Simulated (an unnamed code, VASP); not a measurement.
# Y3CdN3O in two plane-wave programs, part 2 of 2

One calculation is typed for both programs; each brings its own data sets. How far apart do they land? The cell is generated by rule, not measured, and may not be a known phase. The cell is taken from a series of runs on this material, whose earlier steps may have relaxed, scaled, displaced or heated it; both programs get it as it stands.

VASP 6.6.1 and the unnamed code.

So far: The starting structure; VASP: relaxation of cell and atoms, LDA, pair 1.

The structure was built from a prototype and need not be the compound's stable phase.

### Step 3. The unnamed code: relaxation of cell and atoms, LDA, pair 1

Level of this step: the unnamed code beside VASP: Kohn-Sham DFT, plane waves, LDA (unnamed code).

The unnamed code runs on its default PAW (the set named soft_2) files.

The same cell, functional (in two slightly different forms), mesh and smearing now go to the unnamed code, which takes its cutoff from its data sets.

The input, input.yaml:

```yaml
crystal:
  lattice:
    - [2.417582288, 2.417582288, 0.0]
    - [-2.417582288, 2.417582288, 0.0]
    - [0.0, 0.0, 9.3184471992]
  atoms:
    - { symbol: Cd, position: [0.5, 0.5, 0.75] }
    - { symbol: "N", position: [0.5, 0.5, -0.0024488075] }
    - { symbol: "N", position: [0.0, 0.0, 0.25] }
    - { symbol: "N", position: [0.5, 0.5, 0.5024488075] }
    - { symbol: O, position: [0.0, 0.0, 0.75] }
    - { symbol: "Y", position: [0.0, 0.0, -0.0096828591] }
    - { symbol: "Y", position: [0.5, 0.5, 0.25] }
    - { symbol: "Y", position: [0.0, 0.0, 0.5096828591] }
kpoints:
  mp_grid: { grid: [10, 10, 4] }
hamiltonian:
  xc: lda
scf:
  occupations: { method: gaussian, width: 0.02 }
output:
  forces: true
  stress: true
  eigenvalues: true
  write_density: true
  write_potential: true
  elf: true
  volumetric_format: npy
relax:
  adjacent_minimum: "off"
  f_tol: 0.005
  max_steps: 80
  cell: { stress_tol: 0.05 }
```

Started as:

```sh
> dft run input.yaml --threads 8 --pin off --max-ram 14336MiB --backend cpu --events-out ev --progress --plain --runs-dir out
```

Numbers of over 12 decimals in the logs are rounded to 6 here.

The log of the run:

```text
Engine: dft, x86_64-unknown-linux-gnu
Pseudopotentials: kind: paw
Pseudopotential: Cd, paw, valence charge 20, recommended cutoff 420 eV (normal), Cd.paw
Pseudopotential: N, paw, valence charge 5, recommended cutoff 420 eV (normal), N.paw
Pseudopotential: O, paw, valence charge 6, recommended cutoff 420 eV (normal), O.paw
Pseudopotential: Y, paw, valence charge 11, recommended cutoff 420 eV (normal), Y.paw
Functional definition: SPW92
  exchange = slater_x
  correlation = pw_c
Crystal: 8 atoms, lattice volume = 108.927 Å³
Basis set: ecut = 420 eV, 2147 PW (Γ)
Bands: 45, of which v1, the nominal top of the filled ones, is band 37 counted from 1 (36 counted from 0)
Symmetry: 16 space group operations
Space group: P4/mmm (ITA 123), of the structure as read, at distance tolerance 4.8e-5 Å
k-points: 63 of 400
Non-local potential: Cd, projectors of the file, l = 0: 3, l = 1: 2, l = 2: 2, l = 3: 1
Non-local potential: N, projectors of the file, l = 0: 2, l = 1: 2, l = 2: 1
Non-local potential: O, projectors of the file, l = 0: 2, l = 1: 2, l = 2: 1
Non-local potential: Y, projectors of the file, l = 0: 3, l = 1: 2, l = 2: 2, l = 3: 1
PAW form: soft (Blöchl's): semilocal exchange-correlation on the pseudo side does not see the compensation charge
PAW frozen core: Cd, regenerated for the run's functional, and the local potential with it (the file was generated under x = pbe(κ = 0.804, μ = 0.219515), c = pbe(β = 0.066725))
PAW frozen core: N, regenerated for the run's functional, and the local potential with it (the file was generated under x = pbe(κ = 0.804, μ = 0.219515), c = pbe(β = 0.066725))
PAW frozen core: O, regenerated for the run's functional, and the local potential with it (the file was generated under x = pbe(κ = 0.804, μ = 0.219515), c = pbe(β = 0.066725))
PAW frozen core: Y, regenerated for the run's functional, and the local potential with it (the file was generated under x = pbe(κ = 0.804, μ = 0.219515), c = pbe(β = 0.066725))
PAW one-centre angular grid: Cd, 590 points (default); XC on 64 Gauss nodes
PAW one-centre angular grid: N, 110 points (default); XC on 64 Gauss nodes
PAW one-centre angular grid: O, 110 points (default); XC on 64 Gauss nodes
PAW one-centre angular grid: Y, 590 points (default); XC on 64 Gauss nodes
Initial density: superposition of atomic densities (neutral atoms: chi_scale 0, normalization atom), corrected by the library's trained network
Initial wavefunctions: pseudopotential atomic-orbital guess
Functional: x = slater, c = lda
SCF iter   1: F=—  HF=-21042.957038 eV  |F-HF|=—  |Δ(HF+E_count)|=         —  Δρ=1.30e-2  dr2=1.95e-1  ethr=1.77e-3  ⟨swp⟩=6.7  Hψ=10579  notcnv=0  defer=1
preconditioner: auto → Resta (q_TF=auto, 2.558 Å⁻¹)  ε∞=4.6  [insulator: Δε(μ)=0.206 eV  Ē_g=14.534 eV  σ=0.020 eV  W_gap=1.00  n_scr=26 (ndim 8)  ℏωp=27.6 eV  f_vac=0.000  D(μ)=0.00/eV (n_scr^D=0)  ε∞_Penn≈4.6]
SCF iter   2: F=—  HF=-21042.916803 eV  |F-HF|=—  |Δ(HF+E_count)|=   4.02e-2  Δρ=4.64e-3  dr2=2.45e-2  ethr=2.63e-4  ⟨swp⟩=2.1  Hψ=4307  notcnv=0  defer=153
SCF iter   3: F=—  HF=-21042.911217 eV  |F-HF|=—  |Δ(HF+E_count)|=   5.59e-3  Δρ=1.19e-3  dr2=1.18e-3  ethr=3.31e-5  ⟨swp⟩=2.0  Hψ=3826  notcnv=0  defer=166
SCF iter   4: F=—  HF=-21042.910917 eV  |F-HF|=—  |Δ(HF+E_count)|=   3.00e-4  Δρ=2.66e-4  dr2=7.90e-5  ethr=1.60e-6  ⟨swp⟩=2.2  Hψ=3918  notcnv=0  defer=166
SCF iter   5: F=—  HF=-21042.910899 eV  |F-HF|=—  |Δ(HF+E_count)|=   1.79e-5  Δρ=7.37e-5  dr2=5.82e-6  ethr=1.07e-7  ⟨swp⟩=2.1  Hψ=4822  notcnv=0  defer=166
SCF iter   6: F=—  HF=-21042.910897 eV  |F-HF|=—  |Δ(HF+E_count)|=   1.31e-6  Δρ=1.61e-5  dr2=2.97e-7  ethr=7.86e-9  ⟨swp⟩=2.4  Hψ=4265  notcnv=0  defer=166
SCF iter   7: F=-21042.910897 eV  HF=-21042.910897 eV  |F-HF|=1.83e-8  |Δ(HF+E_count)|=   6.27e-8  Δρ=5.54e-6  dr2=2.80e-8  ethr=1.35e-10  ⟨swp⟩=13.5  Hψ=17799  notcnv=0
SCF 1 converged in 7 iterations: F = -21042.910897 eV  dr2 = 2.80e-8
  greatest PAW one-centre occupation: 1.000 electrons in one spin orbital (limit 2), on the Cd atom at site 0 (counted from 0), in its partial waves of l = 0
relax step   1: F+E_penalty+E_count = -21042.91089739 eV  Δ(F+E_penalty+E_count) = +0.000e0 eV  max|allowed force component| = 1.313e-2 eV/Å  Δτ_max = 0.0000 Å  P = -0.010 GPa  Ω = 108.927 Å³  (7 SCF iters, dr2 threshold 1.00e-7 eV, accepted)
[...]
relax step   3: F+E_penalty+E_count = -21042.91097090 eV  Δ(F+E_penalty+E_count) = -5.238e-6 eV  max|allowed force component| = 2.670e-3 eV/Å  Δτ_max = 0.0009 Å  P = -0.006 GPa  Ω = 108.937 Å³  energy of the carried Pulay correction = -2.725e-5 eV  (6 SCF iters, accepted)
[...]
relax step   4: F+E_penalty+E_count = -21042.91099367 eV  Δ(F+E_penalty+E_count) = -2.276e-5 eV  max|allowed force component| = 2.684e-3 eV/Å  Δτ_max = 0.0000 Å  P = -0.006 GPa  Ω = 108.937 Å³  stress off target by 2.41e-2 GPa  SCF on the basis re-selected at this cell (its energy is not comparable with the rows above)  (8 SCF iters)
basis re-selected at this cell: Δ(F+E_penalty+E_count) = -2.276e-5 eV, ΔP = +0.001 GPa vs the last step (what re-selecting the basis moved, of the pressure what is left beyond the Pulay correction that the steps carried, after the strain that the cell walked since its last selection, with what the two solves' SCF thresholds leave and, on support functions, any second-order correction that the steps lacked; it is no m [...]
SCF converged after 8 iterations
Free energy (F): -21042.910994 eV
Harris-Foulkes:  -21042.910994 eV  (|F-HF|=3.64e-12)
Internal energy: -21042.910994 eV  (E = F + TS)
E sigma→0 (E₀):  -21042.910994 eV
Fermi energy:    12.896583 eV
--- Per-component energies (eV) ---
  E_band       = -491.130678
  E_kinetic    = 1996.285544
  E_local      = -5956.744517  (includes V_loc(G=0)·N_el)
  E_nonlocal   = 393.065858
  E_hartree    = 2516.614589
  E_xc         = -949.663209
  E_vxc        = -1148.817912  (∫ρ·V_xc dr)
  E_paw        = -12621.547405  (= ΣΔE_a)
  E_vpaw       = -808.151555  (= ΣTr[D̂ρ^β])
  E_aug_tail   = 0.002724  (compensation charges beyond the density's cutoff)
  E_ewald      = -6423.016957
  E_core_change = 2.092380  (= ΣΔE_core)
  E_smearing   = -0.000000  (= −TS)
  E_closure    = 0.000000  (closes the sum)
  Σ components = -21042.910994   (vs F -21042.910994, Δ=0.00e0)
--- Forces (eV/Å), atoms counted from 1 ---
  atom   1  Cd     0.00000000    -0.00000000     0.00000000
  atom   2  N     -0.00000000     0.00000000    -0.00243218
  atom   3  N     -0.00000000     0.00000000     0.00000000
  atom   4  N      0.00000000     0.00000000     0.00243218
  atom   5  O      0.00000000     0.00000000     0.00000000
  atom   6  Y     -0.00000000    -0.00000000    -0.00268361
  atom   7  Y     -0.00000000    -0.00000000     0.00000000
  atom   8  Y      0.00000000    -0.00000000     0.00268361
  max |Σ_I F_I| component: 4.34e-19 eV/Å
--- Stress (GPa, compression-positive) ---
        0.003258       0.000000      -0.000000
        0.000000       0.003258       0.000000
       -0.000000       0.000000      -0.024096
  P = ⅓ Tr σ = -0.0059 GPa (-0.059 kbar)
--- Band table (eV; the first three rows and the last of 63) ---
  k-point 0: bands = [... 33 lower, 12.2609, 12.2609, 12.6737, 12.6737, 13.1052, 13.8661, 14.2839, 15.2034, ... 4 higher]
  k-point 1: bands = [... 33 lower, 12.3144, 12.3144, 12.6877, 12.6877, 13.0977, 13.8787, 14.8578, 15.2005, ... 4 higher]
  k-point 2: bands = [... 33 lower, 12.3313, 12.3313, 12.7021, 12.7021, 13.0904, 13.8911, 15.1976, 15.3728, ... 4 higher]
  k-point 62: bands = [... 33 lower, 11.2487, 11.4939, 12.2123, 12.2123, 14.4384, 14.4384, 16.1509, 16.1509, ... 4 higher]
--- Relaxed structure (3 steps of the walk, 3 accepted, 1 SCFs on fresh bases) ---
  F+E_penalty+E_count = -21042.91099367 eV   max|allowed force component| = 2.684e-3 eV/Å   (the final SCF, on the basis selected at the relaxed cell)
  cell:  # Å, volume = 108.9365 Å³
    - [2.418654, 2.418654, 0.0]
    - [-2.418654, 2.418654, 0.0]
    - [0.0, 0.0, 9.310990]
  atoms:
    - { symbol: Cd, position: [0.500000, 0.500000, 0.750000] }
    - { symbol: N, position: [0.500000, 0.500000, -0.00249287] }
    - { symbol: N, position: [0, 0, 0.25] }
    - { symbol: N, position: [0.500000, 0.500000, 0.502493] }
    - { symbol: O, position: [0, 0, 0.750000] }
    - { symbol: Y, position: [0, 0, -0.00960788] }
    - { symbol: Y, position: [0.500000, 0.500000, 0.25] }
    - { symbol: Y, position: [0, 0, 0.509608] }
```

Run time: 12 s. Hardware: 8 threads of AMD EPYC 7R43 (Zen 3), shared host; peak memory 0.74 GiB.

### Step 4. Side by side

Known differences besides the potentials themselves: the data sets hold 74 valence electrons in the unnamed code (on its default PAW (the set named soft_2) files) and 66 in VASP; the cutoff is 420 eV in the unnamed code and 600 eV in VASP; VASP's log shows a relativistic correction to its local exchange, the unnamed code's none; the unnamed code adds a Pulay correction to the stress that steers its cell, VASP none. Total energies have different zeros and are not compared.

Both answers:

```tsv
quantity	unnamed code	VASP	difference
volume (Å³)	108.94	109.09	-0.14 %
edge a after relaxation, in the typed setting (Å)	3.421	3.421	-0.01 %
edge c after relaxation, in the typed setting (Å)	9.311	9.322	-0.12 %
```

### Step 5. VASP: relaxation of cell and atoms, LDA, pair 2

The relaxed volume is the usual yardstick between codes: in a stiff, nearly cubic crystal its relative difference is about their pressure difference at one cell divided by the bulk modulus.

The input, INCAR:

```
SYSTEM = Y3CdN3O
PREC = Accurate
ENCUT = 600
EDIFF = 1E-07
NELM = 120
ISMEAR = 0
SIGMA = 0.01
LREAL = .FALSE.
ALGO = Normal
GGA = PW92
NBANDS = 41
LASPH = .TRUE.
LORBIT = 11
LWAVE = .FALSE.
LCHARG = .FALSE.
ISIF = 3
IBRION = 2
NSW = 80
EDIFFG = -0.005
GGA_COMPAT = .FALSE.
NELMIN = 4
EFERMI = MIDGAP
KPAR = 2
```

The input, POSCAR:

```
Y3CdN3O
1.0
    2.4186540000      2.4186540000      0.0000000000
   -2.4186540000      2.4186540000      0.0000000000
    0.0000000000      0.0000000000      9.3109900000
Cd N O Y
1 3 1 3
Direct
    0.5000000000      0.5000000000      0.7500000537
    0.5000000000      0.5000000000      0.9975071931
    0.0000000000      0.0000000000      0.2500000537
    0.5000000000      0.5000000000      0.5024929143
    0.0000000000      0.0000000000      0.7500000537
    0.0000000000      0.0000000000      0.9903921602
    0.5000000000      0.5000000000      0.2500000537
    0.0000000000      0.0000000000      0.5096079472
```

The input, KPOINTS:

```
Automatic mesh
0
Gamma
12 12 4
0 0 0
```

The projector-augmented-wave data sets are Cd, N, O and Y_sv (LDA family, release 64).

Started as:

```sh
> mpirun -np 2 vasp_std
```

The log of the run:

```text
[banner, memory and clock lines left out]
running    2 mpi-ranks, on    1 nodes
[...]
[... a notice as in an earlier step ...]

 LDA part: xc-table for (Slater(with rela. corr.)+PW92), standard interpolation
 POSCAR, INCAR and KPOINTS ok, starting setup
[...]
entering main loop
       N       E                     dE             d eps       ncg     rms          rms(c)
DAV:   1     0.496353287133E+03    0.49635E+03   -0.38068E+04  6888   0.183E+03
DAV:   2    -0.356735245800E+02   -0.53203E+03   -0.50436E+03  7668   0.435E+02
DAV:   3    -0.806426125794E+02   -0.44969E+02   -0.44361E+02  9428   0.107E+02
DAV:   4    -0.828045255942E+02   -0.21619E+01   -0.21581E+01 10488   0.199E+01
[...]
DAV:  16    -0.694617475041E+02    0.79113E-06   -0.20174E-06  8655   0.881E-03    0.698E-03
DAV:  17    -0.694617472624E+02    0.24177E-06   -0.15841E-06  8694   0.590E-03    0.138E-03
DAV:  18    -0.694617472684E+02   -0.60199E-08   -0.15416E-07  6103   0.200E-03
   1 F= -.69461747E+02 E0= -.69461747E+02  d E =-.694617E+02
[... from here on, the cycles between the ionic steps are left out ...]
   2 F= -.69461990E+02 E0= -.69461990E+02  d E =-.242717E-03
   3 F= -.69462087E+02 E0= -.69462087E+02  d E =-.339321E-03
   4 F= -.69462272E+02 E0= -.69462272E+02  d E =-.185542E-03
   5 F= -.69462302E+02 E0= -.69462302E+02  d E =-.215218E-03
   6 F= -.69462302E+02 E0= -.69462302E+02  d E =-.215442E-03
   7 F= -.69462317E+02 E0= -.69462317E+02  d E =-.144757E-04
 trial-energy change:   -0.000014  1 .order   -0.000014   -0.000031    0.000003
 step:   0.9557(harm=  0.9557)  dis= 0.00082  next Energy=   -69.462316 (dE=-0.145E-04)
 reached required accuracy - stopping structural energy minimisation
```

OUTCAR, selected parts (step 5):

```text
  Total        0.0044713      0.0044713     -0.0010459      0.0000000      0.0000000     -0.0000000
  in kB        0.0656762      0.0656762     -0.0153626      0.0000000      0.0000000     -0.0000000
  external PRESSURE =       0.0386633 kB  Pullay stress =       0.0000000 kB

 POSITION                                       TOTAL-FORCE (eV/Angst)
 -----------------------------------------------------------------------------------
     -0.00000      2.41875      6.99166        -0.000000      0.000000      0.000000
     -0.00000      2.41875      9.30463        -0.000000     -0.000000      0.002000
     -2.41875      2.41875      2.33055         0.000000     -0.000000     -0.000000
     -0.00000      2.41875      4.67868         0.000000      0.000000     -0.002000
     -2.41875      2.41875      6.99166         0.000000     -0.000000     -0.000000
     -2.41875      2.41875      9.23590         0.000000      0.000000     -0.001970
     -0.00000      2.41875      2.33055        -0.000000     -0.000000      0.000000
     -0.00000      4.83751      4.74741        -0.000000     -0.000000      0.001970
 -----------------------------------------------------------------------------------
    total drift:                               -0.000000      0.000000     -0.000000

  FREE ENERGIE OF THE ION-ELECTRON SYSTEM (eV)
  ---------------------------------------------------
  free  energy   TOTEN  =       -69.4623165066 eV

  energy  without entropy=      -69.4623165066  energy(sigma->0) =      -69.46231651

[... 1 part as in an earlier step ...]

[... 3 further parts left out ...]
[key lines of the parts left out:]
E-fermi :   4.1862
```

### Step 6. The unnamed code: relaxation of cell and atoms, LDA, pair 2

The same cell, functional (in two slightly different forms) and mesh now go to the unnamed code, which takes its cutoff from its data sets.

The cell is taken from a series of runs on this material, whose earlier steps may have relaxed, scaled, displaced or heated it; both programs get it as it stands.

The input, input.yaml:

```yaml
crystal:
  lattice:
    - [2.4186541867, 2.4186541867, 0.0]
    - [-2.4186541867, 2.4186541867, 0.0]
    - [0.0, 0.0, 9.3109902219]
  atoms:
    - { symbol: Cd, position: [0.5, 0.5, 0.75] }
    - { symbol: "N", position: [0.5, 0.5, -0.0024928658] }
    - { symbol: "N", position: [0.0, 0.0, 0.25] }
    - { symbol: "N", position: [0.5, 0.5, 0.5024928658] }
    - { symbol: O, position: [0.0, 0.0, 0.75] }
    - { symbol: "Y", position: [0.0, 0.0, -0.0096078818] }
    - { symbol: "Y", position: [0.5, 0.5, 0.25] }
    - { symbol: "Y", position: [0.0, 0.0, 0.5096078818] }
kpoints:
  mp_grid: { grid: [12, 12, 4] }
hamiltonian:
  xc: lda
scf:
  occupations: { method: fixed }
output:
  forces: true
  stress: true
  eigenvalues: true
  write_density: true
  write_potential: true
  elf: true
  volumetric_format: npy
relax:
  adjacent_minimum: "off"
  f_tol: 0.001
  max_steps: 60
  cell: { stress_tol: 0.01 }
```

Started as:

```sh
> dft run input.yaml --threads 8 --pin off --max-ram 14336MiB --backend cpu --events-out ev --progress --plain --runs-dir out
```

The log of the run:

```text
[...]
Crystal: 8 atoms, lattice volume = 108.937 Å³
Basis set: ecut = 420 eV, 2147 PW (Γ)
Bands: 45, of which v1, the nominal top of the filled ones, is band 37 counted from 1 (36 counted from 0)
Symmetry: 16 space group operations
[...]
k-points: 84 of 576
[...]
- [2.418684, 2.418684, 0]
    - [-2.418684, 2.418684, 0]
    - [0, 0, 9.310431]
  atoms:
    - { symbol: Cd, position: [0.5, 0.5, 0.75] }
    - { symbol: N, position: [0.5, 0.5, -0.00253178] }
    - { symbol: N, position: [0, 0, 0.25] }
    - { symbol: N, position: [0.5, 0.5, 0.502532] }
    - { symbol: O, position: [0, 0, 0.75] }
    - { symbol: Y, position: [0, 0, -0.00963526] }
    - { symbol: Y, position: [0.5, 0.5, 0.25] }
    - { symbol: Y, position: [0, 0, 0.509635] }
[key lines of the parts left out:]
SCF converged after 5 iterations
Free energy (F): -21042.911514 eV
Fermi energy:    12.702201 eV
P = ⅓ Tr σ = -0.0014 GPa (-0.014 kbar)
```

The job ended after 17 s (8 threads of AMD EPYC 7R43 (Zen 3), shared host; peak memory 0.81 GiB).

### Step 7. Differences

What differs besides the data sets and the points named for the pairs above, as far as they apply: fixed occupations in the unnamed code, narrow Gaussian smearing in VASP; the data sets hold 74 valence electrons in the unnamed code (on its default PAW (the set named soft_2) files) and 66 in VASP. Total energies have different zeros and are not compared.

Compared:

```tsv
quantity	unnamed code	VASP	difference
volume (Å³)	108.93	109.08	-0.13 %
edge a after relaxation, in the typed setting (Å)	3.421	3.421	+0.00 %
edge c after relaxation, in the typed setting (Å)	9.310	9.322	-0.13 %
```

### Step 8. Results

```json
{"difference in volume (relaxation of cell and atoms, LDA, pair 1)": "-0.14 %", "difference in volume (relaxation of cell and atoms, LDA, pair 2)": "-0.13 %"}
```

What this shows: The difference in volume is -0.14 % (relaxation of cell and atoms, LDA, pair 1), within the 1.2 % picked in this series as the mark of a large difference, as far as the stopping tolerances let one tell. The data sets hold unlike numbers of valence electrons (74 in the unnamed code and 66 in VASP), so part of the differences may come from the potentials. How closely two codes agree says nothing of how well the functional describes the real material.

[Lines on the potential files, build, host, timing and source positions are cut from VASP's logs without a mark.]

[Logs are printed without paths, hosts, clocks, repeated set-up lines and the standing remarks that a program may print on its own settings, such as how far it seeks lower states.]

[Hosts, paths, dates, database ids (printed as entryN), source tags and the programs' standing remarks are cut or masked in the printed files.]

[VASP runs that did not converge can be left out without a line of their own.]
